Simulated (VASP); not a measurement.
OSZICAR of a VASP run on Rh:

**OSZICAR**
```
       N       E                     dE             d eps       ncg     rms          rms(c)
DAV:   1    -0.819000175860E+02   -0.81900E+02   -0.56999E-03  4316   0.518E-01    0.511E-01
DAV:   2    -0.819628745813E+02   -0.62857E-01   -0.18308E-01  4320   0.285E+00    0.270E+00
DAV:   3    -0.818990209455E+02    0.63854E-01   -0.13646E-01  4340   0.205E+00    0.506E-01
DAV:   4    -0.818972110141E+02    0.18099E-02   -0.80152E-03  4080   0.534E-01    0.766E-02
DAV:   5    -0.818972582568E+02   -0.47243E-04   -0.52411E-04  4016   0.149E-01    0.571E-02
DAV:   6    -0.818972353945E+02    0.22862E-04   -0.82821E-05  4056   0.728E-02    0.165E-02
DAV:   7    -0.818972355357E+02   -0.14121E-06   -0.10776E-05  3920   0.224E-02    0.132E-02
DAV:   8    -0.818972352434E+02    0.29232E-06   -0.27784E-06  2364   0.116E-02
   1 F= -.81897235E+02 E0= -.81896766E+02  d E =-.140815E-02
```

Q: Which electronic solver shows in the log?

A: It is blocked Davidson (ALGO = Normal, or the opening steps of other solvers). The INCAR had ALGO = Normal.

Q: Can the final energy be trusted as converged?

A: The calculation finished and met its thresholds. It stopped with EDIFF = 1E-6, NELM = 100 (PBE GGA, plane waves, VASP's PBE PAW potentials (set 64)).

The cell is a thin slab with vacuum, built from Rh (fcc): (211) face.
